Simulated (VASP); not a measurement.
Level of theory: PBE GGA, VASP's PBE PAW potentials (set 64) (plane waves; VASP).

Input for VASP

INCAR:
```
SYSTEM = LiBr(100) slab
PREC = Normal; ENCUT = 450; LREAL = .FALSE.
LASPH = .TRUE.
EDIFF = 1E-5; NELM = 100; NELMIN = 4
ALGO = Normal; LMAXMIX = 4
ISMEAR = 0; SIGMA = 0.05
GGA = PE
IBRION = 2; NSW = 50; ISIF = 2
EDIFFG = -0.03
LWAVE = .TRUE.; LCHARG = .FALSE.
DIPOL = 0.5 0.5 0.5
LDIPOL = .TRUE.; IDIPOL = 3
```

**KPOINTS**
```
Automatic mesh
0
gamma
 5 5 1
```

**POSCAR**
```
LiBr(100) slab
1.0
  3.8922293626   0.0000000000   0.0000000000
  0.0000000000   3.8922293626   0.0000000000
  0.0000000000   0.0000000000  31.5254518404
Li Br
6 6
direct
  0.0000000000   0.5000000000   0.2817460000
  0.5000000000   0.0000000000   0.3690480000
  0.0000000000   0.5000000000   0.4563490000
  0.5000000000   0.0000000000   0.5436510000
  0.0000000000   0.5000000000   0.6309520000
  0.5000000000   0.0000000000   0.7182540000
  0.0000000000   0.5000000000   0.3690480000
  0.5000000000   0.0000000000   0.2817460000
  0.0000000000   0.5000000000   0.5436510000
  0.5000000000   0.0000000000   0.4563490000
  0.0000000000   0.5000000000   0.7182540000
  0.5000000000   0.0000000000   0.6309520000
```

POTCAR, in this order: Li_sv Br (PBE.64 set). Program: vasp_std.

What VASP printed:

### OUTCAR
```
 ion  position               nearest neighbor table
   1  0.000  0.500  0.282-
   2  0.500  0.000  0.369-
   3  0.000  0.500  0.456-
   4  0.500  0.000  0.544-
   5  0.000  0.500  0.631-
   6  0.500  0.000  0.718-
   7  0.000  0.500  0.369-
   8  0.500  0.000  0.282-
   9  0.000  0.500  0.544-
  10  0.500  0.000  0.456-
  11  0.000  0.500  0.718-
  12  0.500  0.000  0.631-
  LATTYP: Found a simple tetragonal cell.
 ALAT       =     3.8922293626
 C/A-ratio  =     8.0995873839
 Subroutine PRICEL returns:
 Original cell was already a primitive cell.
 Subroutine GETGRP returns: Found 16 space group operations
The static configuration has the point symmetry D_2d.
 The point group associated with its full space group is D_4h.
The dynamic configuration has the point symmetry D_2d.
 Subroutine INISYM returns: Found 16 space group operations
 Subroutine IBZKPT returns following result:
 Found      6 irreducible k-points:
...
```

**OSZICAR**
```
...
DAV:  22    -0.396656856777E+02   -0.14218E-04   -0.10979E-06   424   0.386E-03    0.233E-03
DAV:  23    -0.396656972327E+02   -0.11555E-04   -0.58909E-07   427   0.262E-03    0.221E-03
DAV:  24    -0.396657016051E+02   -0.43725E-05   -0.24045E-07   427   0.253E-03
   1 F= -.39665702E+02 E0= -.39665702E+02  d E =-.396657E+02
       N       E                     dE             d eps       ncg     rms          rms(c)
DAV:   1    -0.396764641741E+02   -0.10767E-01   -0.18608E+00   444   0.596E+00    0.238E-01
DAV:   2    -0.396793111525E+02   -0.28470E-02   -0.33653E-02   542   0.773E-01    0.120E-01
DAV:   3    -0.396792683746E+02    0.42778E-04   -0.14145E-03   784   0.162E-01    0.889E-02
DAV:   4    -0.396792634845E+02    0.48901E-05   -0.32116E-04   619   0.126E-01    0.352E-02
DAV:   5    -0.396793013659E+02   -0.37881E-04   -0.27272E-04   600   0.765E-02    0.156E-02
DAV:   6    -0.396793081614E+02   -0.67955E-05   -0.49523E-05   560   0.277E-02
   2 F= -.39679308E+02 E0= -.39679308E+02  d E =-.136066E-01
       N       E                     dE             d eps       ncg     rms          rms(c)
DAV:   1    -0.396815283031E+02   -0.22269E-02   -0.16649E+01   444   0.179E+01    0.700E-01
DAV:   2    -0.397093665848E+02   -0.27838E-01   -0.31750E-01   542   0.233E+00    0.356E-01
DAV:   3    -0.397091692276E+02    0.19736E-03   -0.15470E-02   808   0.507E-01    0.270E-01
DAV:   4    -0.397086940321E+02    0.47520E-03   -0.30812E-03   640   0.372E-01    0.102E-01
DAV:   5    -0.397089909899E+02   -0.29696E-03   -0.24305E-03   592   0.206E-01    0.487E-02
DAV:   6    -0.397090346756E+02   -0.43686E-04   -0.32776E-04   632   0.666E-02    0.489E-02
DAV:   7    -0.397090520542E+02   -0.17379E-04   -0.78752E-05   496   0.332E-02    0.319E-02
DAV:   8    -0.397092545934E+02   -0.20254E-03   -0.38866E-04   547   0.657E-02    0.556E-02
DAV:   9    -0.397092264621E+02    0.28131E-04   -0.44913E-05   528   0.258E-02    0.336E-02
DAV:  10    -0.397092383681E+02   -0.11906E-04   -0.96864E-06   432   0.125E-02    0.225E-02
DAV:  11    -0.397093147334E+02   -0.76365E-04   -0.42430E-05   523   0.246E-02    0.507E-03
DAV:  12    -0.397093579585E+02   -0.43225E-04   -0.13630E-05   448   0.132E-02    0.338E-03
DAV:  13    -0.397093919996E+02   -0.34041E-04   -0.52776E-06   443   0.812E-03    0.566E-03
DAV:  14    -0.397094142187E+02   -0.22219E-04   -0.37322E-06   440   0.620E-03    0.396E-03
DAV:  15    -0.397094281650E+02   -0.13946E-04   -0.44679E-06   432   0.719E-03    0.214E-03
DAV:  16    -0.397094311736E+02   -0.30086E-05   -0.77159E-07   427   0.372E-03
   3 F= -.39709431E+02 E0= -.39709431E+02  d E =-.437296E-01
       N       E                     dE             d eps       ncg     rms          rms(c)
DAV:   1    -0.395910716475E+02    0.11836E+00   -0.65263E+01   444   0.354E+01    0.139E+00
DAV:   2    -0.397202453528E+02   -0.12917E+00   -0.14437E+00   550   0.489E+00    0.727E-01
DAV:   3    -0.397197438532E+02    0.50150E-03   -0.68873E-02   824   0.104E+00    0.560E-01
DAV:   4    -0.397175663247E+02    0.21775E-02   -0.12813E-02   632   0.661E-01    0.226E-01
DAV:   5    -0.397183097875E+02   -0.74346E-03   -0.82468E-03   632   0.373E-01    0.920E-02
DAV:   6    -0.397184221360E+02   -0.11235E-03   -0.11002E-03   672   0.117E-01    0.821E-02
DAV:   7    -0.397185191501E+02   -0.97014E-04   -0.40112E-04   576   0.808E-02    0.436E-02
DAV:   8    -0.397187637797E+02   -0.24463E-03   -0.45709E-04   627   0.795E-02    0.517E-02
DAV:   9    -0.397187613480E+02    0.24318E-05   -0.53961E-05   560   0.298E-02
   4 F= -.39718761E+02 E0= -.39718761E+02  d E =-.530597E-01
       N       E                     dE             d eps       ncg     rms          rms(c)
DAV:   1    -0.397055801738E+02    0.13184E-01   -0.88915E+00   444   0.130E+01    0.610E-01
DAV:   2    -0.397231340140E+02   -0.17554E-01   -0.20332E-01   574   0.167E+00    0.256E-01
DAV:   3    -0.397235468339E+02   -0.41282E-03   -0.94941E-03   736   0.389E-01    0.205E-01
DAV:   4    -0.397235742294E+02   -0.27395E-04   -0.10275E-03   664   0.170E-01    0.107E-01
DAV:   5    -0.397237363213E+02   -0.16209E-03   -0.50918E-04   648   0.133E-01    0.253E-02
DAV:   6    -0.397237601257E+02   -0.23804E-04   -0.24098E-04   624   0.656E-02    0.218E-02
DAV:   7    -0.397237617846E+02   -0.16588E-05   -0.18241E-05   528   0.173E-02
   5 F= -.39723762E+02 E0= -.39723762E+02  d E =-.580602E-01
       N       E                     dE             d eps       ncg     rms          rms(c)
DAV:   1    -0.397250343732E+02   -0.12742E-02   -0.19443E+00   444   0.665E+00    0.172E-01
DAV:   2    -0.397273772601E+02   -0.23429E-02   -0.28448E-02   532   0.763E-01    0.737E-02
DAV:   3    -0.397276165819E+02   -0.23932E-03   -0.24075E-03   760   0.199E-01    0.515E-02
DAV:   4    -0.397276997198E+02   -0.83138E-04   -0.12967E-04   616   0.693E-02    0.242E-02
DAV:   5    -0.397277170124E+02   -0.17293E-04   -0.26358E-05   464   0.508E-02    0.575E-03
DAV:   6    -0.397277191013E+02   -0.20888E-05   -0.36702E-05   568   0.318E-02
   6 F= -.39727719E+02 E0= -.39727719E+02  d E =-.395732E-02
       N       E                     dE             d eps       ncg     rms          rms(c)
DAV:   1    -0.397031198746E+02    0.24597E-01   -0.16680E+01   444   0.195E+01    0.539E-01
DAV:   2    -0.397302935969E+02   -0.27174E-01   -0.30948E-01   540   0.236E+00    0.210E-01
DAV:   3    -0.397328565662E+02   -0.25630E-02   -0.29616E-02   760   0.651E-01    0.156E-01
DAV:   4    -0.397330805571E+02   -0.22399E-03   -0.11972E-03   632   0.204E-01    0.777E-02
DAV:   5    -0.397332731339E+02   -0.19258E-03   -0.28779E-04   784   0.146E-01    0.205E-02
DAV:   6    -0.397332900752E+02   -0.16941E-04   -0.21031E-04   672   0.817E-02    0.136E-02
DAV:   7    -0.397332970964E+02   -0.70211E-05   -0.60059E-05   584   0.352E-02
   7 F= -.39733297E+02 E0= -.39733297E+02  d E =-.953531E-02
       N       E                     dE             d eps       ncg     rms          rms(c)
DAV:   1    -0.397328587794E+02    0.43130E-03   -0.37380E-01   444   0.291E+00    0.733E-02
DAV:   2    -0.397332781321E+02   -0.41935E-03   -0.53674E-03   528   0.335E-01    0.323E-02
DAV:   3    -0.397333366556E+02   -0.58524E-04   -0.36544E-04   760   0.828E-02    0.218E-02
DAV:   4    -0.397333635388E+02   -0.26883E-04   -0.21575E-05   472   0.340E-02    0.906E-03
DAV:   5    -0.397333703837E+02   -0.68449E-05   -0.95357E-06   432   0.253E-02
   8 F= -.39733370E+02 E0= -.39733370E+02  d E =-.960860E-02
       N       E                     dE             d eps       ncg     rms          rms(c)
DAV:   1    -0.397291813613E+02    0.41822E-02   -0.43970E+00   444   0.112E+01    0.359E-01
DAV:   2    -0.397361023223E+02   -0.69210E-02   -0.78115E-02   522   0.141E+00    0.125E-01
DAV:   3    -0.397364718878E+02   -0.36957E-03   -0.54200E-03   776   0.310E-01    0.801E-02
DAV:   4    -0.397366319049E+02   -0.16002E-03   -0.31571E-04   632   0.900E-02    0.335E-02
DAV:   5    -0.397367406411E+02   -0.10874E-03   -0.10799E-04   664   0.534E-02    0.929E-03
DAV:   6    -0.397367425173E+02   -0.18762E-05   -0.22067E-05   515   0.220E-02
   9 F= -.39736743E+02 E0= -.39736743E+02  d E =-.337213E-02
       N       E                     dE             d eps       ncg     rms          rms(c)
DAV:   1    -0.397204537103E+02    0.16287E-01   -0.97245E+00   444   0.167E+01    0.544E-01
DAV:   2    -0.397368708864E+02   -0.16417E-01   -0.18193E-01   537   0.212E+00    0.184E-01
DAV:   3    -0.397378674153E+02   -0.99653E-03   -0.14985E-02   758   0.500E-01    0.122E-01
DAV:   4    -0.397380845360E+02   -0.21712E-03   -0.66445E-04   632   0.132E-01    0.544E-02
DAV:   5    -0.397382652380E+02   -0.18070E-03   -0.26843E-04   680   0.866E-02    0.134E-02
DAV:   6    -0.397382736927E+02   -0.84547E-05   -0.86420E-05   630   0.384E-02
  10 F= -.39738274E+02 E0= -.39738274E+02  d E =-.490331E-02
```

### OUTCAR
```
------------------------ aborting loop because EDIFF is reached ----------------------------------------
  FORCE on cell =-STRESS in cart. coord.  units (eV):
  Direction    XX          YY          ZZ          XY          YZ          ZX
  --------------------------------------------------------------------------------------
  Total       -1.4075508     -1.4075508     -0.3374546      0.0000000      0.0000000      0.0000000
  in kB       -4.7218968     -4.7218968     -1.1320557      0.0000000      0.0000000      0.0000000
  external PRESSURE =      -3.5252831 kB  Pullay stress =       0.0000000 kB
  volume of cell :      477.59
      direct lattice vectors                 reciprocal lattice vectors
     3.892229363  0.000000000  0.000000000     0.256922166  0.000000000  0.000000000
     0.000000000  3.892229363  0.000000000     0.000000000  0.256922166  0.000000000
     0.000000000  0.000000000 31.525451840     0.000000000  0.000000000  0.031720402
  FREE ENERGIE OF THE ION-ELECTRON SYSTEM (eV)
  ---------------------------------------------------
  free  energy   TOTEN  =       -39.7382736927 eV

  energy  without entropy=      -39.7382736927  energy(sigma->0) =      -39.73827369

 reached required accuracy - stopping structural energy minimisation
```
(Selected blocks of OUTCAR.)

File CONTCAR:
```
LiBr(100) slab
   1.00000000000000
     3.8922293626000002    0.0000000000000000    0.0000000000000000
     0.0000000000000000    3.8922293626000002    0.0000000000000000
     0.0000000000000000    0.0000000000000000   31.5254518403999988
  Li              Br
     6     6
Direct
     0.0000000000000000    0.5000000000000000    0.2871230646702316
     0.5000000000000000    1.0000000000000000    0.3653961104918242
     0.0000000000000000    0.5000000000000000    0.4570410553385307
     0.5000000000000000    0.0000000000000000    0.5429589446614691
     1.0000000000000000    0.5000000000000000    0.6346038895081758
     0.5000000000000000    0.0000000000000000    0.7128769353297686
     0.0000000000000000    0.5000000000000000    0.3690865499794799
     0.5000000000000000    0.0000000000000000    0.2792522967305633
     0.0000000000000000    0.5000000000000000    0.5440972152670080
     0.5000000000000000    0.0000000000000000    0.4559027847329920
     0.0000000000000000    0.5000000000000000    0.7207477032694366
     0.5000000000000000    0.0000000000000000    0.6309134500205200
```

At this cut-off the stress carries a Pulay error, which pulls relaxed volumes low.

The cell is a thin slab with vacuum, built from LiBr (rock salt): (100) face.
